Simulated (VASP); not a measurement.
Computed with PBE GGA with spin-orbit coupling, VASP's PBE PAW potentials (set 64) (plane waves; VASP 6.6.1).

Input for VASP

**KPOINTS**
```
Automatic mesh
0
gamma
8 8 8
```

POSCAR:
```
Sn
1.0
 -2.9150000000   2.9150000000   1.5900000000
  2.9150000000  -2.9150000000   1.5900000000
  2.9150000000   2.9150000000  -1.5900000000
Sn
2
Cart
  2.9150000000   0.0000000000   0.7950000000
  0.0000000000   0.0000000000   0.0000000000
```

### INCAR
```
ALGO=Normal
EDIFF=1E-6
ENCUT=300
GGA=PE
GGA_COMPAT=.False.
ISIF=2
ISMEAR=0
LASPH=.True.
LCHARG=.False.
LMAXMIX=4
LNONCOLLINEAR=.True.
LORBIT=11
LREAL=.False.
LSORBIT=.True.
LWAVE=.False.
MAGMOM=6*0.0
NELM=100
PREC=Accurate
SIGMA=0.1
SYSTEM=Sn
```

POTCAR, in this order: Sn_d (PBE.64 set). Program: vasp_ncl.

The run wrote:

File OSZICAR:
```
       N       E                     dE             d eps       ncg     rms          rms(c)
DAV:   1     0.235101862986E+03    0.23510E+03   -0.10535E+04  4336   0.182E+03
DAV:   2     0.223774471663E+02   -0.21272E+03   -0.20914E+03  4268   0.466E+02
DAV:   3    -0.655308173806E+01   -0.28931E+02   -0.28539E+02  4976   0.170E+02
DAV:   4    -0.767131987801E+01   -0.11182E+01   -0.11139E+01  4864   0.375E+01
DAV:   5    -0.770444715178E+01   -0.33127E-01   -0.33123E-01  6124   0.570E+00    0.251E+00
DAV:   6    -0.769019582233E+01    0.14251E-01   -0.26126E-02  5372   0.252E+00    0.143E+00
DAV:   7    -0.768582889822E+01    0.43669E-02   -0.99291E-03  5368   0.146E+00    0.829E-01
DAV:   8    -0.768565482111E+01    0.17408E-03   -0.13948E-03  5396   0.436E-01    0.956E-02
DAV:   9    -0.768564413784E+01    0.10683E-04   -0.56277E-04  4896   0.386E-01    0.242E-02
DAV:  10    -0.768564370262E+01    0.43522E-06   -0.14243E-05  4856   0.495E-02    0.810E-03
DAV:  11    -0.768564254162E+01    0.11610E-05   -0.26415E-06  4556   0.220E-02    0.277E-03
DAV:  12    -0.768564244497E+01    0.96656E-07   -0.13390E-07  2272   0.538E-03
   1 F= -.76856424E+01 E0= -.76829002E+01  d E =-.548457E-02  mag=     0.0000    -0.0000     0.0000
```

### OUTCAR
```
------------------------ aborting loop because EDIFF is reached ----------------------------------------
  FORCE on cell =-STRESS in cart. coord.  units (eV):
  Direction    XX          YY          ZZ          XY          YZ          ZX
  --------------------------------------------------------------------------------------
  Total        0.5835539      0.5835539      1.1214736      0.0000000      0.0000000      0.0000000
  in kB       17.3004458     17.3004458     33.2479904      0.0000000      0.0000000      0.0000000
  external PRESSURE =      22.6162940 kB  Pullay stress =       0.0000000 kB
  volume of cell :       54.04
      direct lattice vectors                 reciprocal lattice vectors
    -2.915000000  2.915000000  1.590000000     0.000000000  0.171526587  0.314465409
     2.915000000 -2.915000000  1.590000000     0.171526587  0.000000000  0.314465409
     2.915000000  2.915000000 -1.590000000     0.171526587  0.171526587  0.000000000
 POSITION                                       TOTAL-FORCE (eV/Angst)
 -----------------------------------------------------------------------------------
      2.91500     -0.00000      0.79500         0.000000     -0.000000     -0.000000
      0.00000      0.00000      0.00000        -0.000000      0.000000      0.000000
 -----------------------------------------------------------------------------------
    total drift:                               -0.000000     -0.000000      0.000000
  FREE ENERGIE OF THE ION-ELECTRON SYSTEM (eV)
  ---------------------------------------------------
  free  energy   TOTEN  =        -7.6856424450 eV

  energy  without entropy=       -7.6801578762  energy(sigma->0) =       -7.68290016

 total charge

# of ion       s       p       d       tot
------------------------------------------
    1        1.236   1.019   9.971  12.225
    2        1.236   1.019   9.971  12.225
--------------------------------------------------
tot          2.472   2.038  19.941  24.451

 magnetization (x)

# of ion       s       p       d       tot
------------------------------------------
    1        0.000   0.000   0.000   0.000
    2        0.000   0.000   0.000   0.000
--------------------------------------------------
tot          0.000   0.000   0.000   0.000

 magnetization (y)

# of ion       s       p       d       tot
------------------------------------------
    1        0.000   0.000   0.000   0.000
    2        0.000   0.000   0.000   0.000
--------------------------------------------------
tot          0.000   0.000   0.000   0.000

 magnetization (z)

# of ion       s       p       d       tot
------------------------------------------
    1        0.000   0.000  -0.000  -0.000
    2        0.000   0.000  -0.000   0.000
--------------------------------------------------
tot          0.000   0.000  -0.000   0.000

 Ion:    1  E_soc:     -0.1114259

 Ion:    2  E_soc:     -0.1114259
```
(Selected blocks of OUTCAR.)

File OUTCAR:
```
 val. band max:        7.9899110890   @ k =  -0.2500   0.5000   0.1250

 cond. band min:       8.0331224020   @ k =   0.3750   0.3750   0.1250


 Fermi energy:         8.0018626365

 k-point     1 :       0.0000    0.0000    0.0000
  band No.  band energies     occupation
      1     -14.0387      1.00000
      2     -14.0387      1.00000
      3     -14.0187      1.00000
      4     -14.0187      1.00000
      5     -13.9874      1.00000
      6     -13.9874      1.00000
      7     -13.9402      1.00000
      8     -13.9402      1.00000
      9     -13.0276      1.00000
     10     -13.0276      1.00000
     11     -13.0097      1.00000
     12     -13.0097      1.00000
     13     -12.9755      1.00000
     14     -12.9755      1.00000
     15     -12.9523      1.00000
     16     -12.9523      1.00000
     17     -12.8497      1.00000
     18     -12.8497      1.00000
     19     -12.7737      1.00000
     20     -12.7737      1.00000
     21      -3.1353      1.00000
     22      -3.1353      1.00000
     23       4.4271      1.00000
     24       4.4271      1.00000
     25       5.8410      1.00000
     26       5.8410      1.00000
     27       6.2215      1.00000
     28       6.2215      1.00000
     29      11.0026      0.00000
     30      11.0026      0.00000
     31      13.8464      0.00000
     32      13.8464      0.00000
     33      14.5534      0.00000
     34      14.5534      0.00000
     35      14.8850      0.00000
     36      14.8855      0.00000

 k-point     2 :       0.1250    0.0000    0.0000
  band No.  band energies     occupation
      1     -14.0355      1.00000
      2     -14.0355      1.00000
      3     -14.0082      1.00000
      4     -14.0082      1.00000
      5     -13.9786      1.00000
      6     -13.9786      1.00000
      7     -13.9412      1.00000
      8     -13.9412      1.00000
      9     -13.0275      1.00000
     10     -13.0275      1.00000
     11     -13.0027      1.00000
     12     -13.0027      1.00000
...
```

At this cut-off the stress carries a Pulay error, which pulls relaxed volumes low.

The structure is a typed Sn crystal (I4_1/amd). This is metallic β-tin: bands cross the Fermi energy, so the "val. band max" and "cond. band min" lines, taken from levels on the k-mesh, do not mark a band gap. The cell was not relaxed at this level. The run is one of a series of settings (GGA_COMPAT = .FALSE., LNONCOLLINEAR = .TRUE., LSORBIT = .TRUE., MAGMOM = 0.0 0.0 0.0 0.0 0.0 0.0, program vasp_ncl against the base run), some of them coarse on purpose.
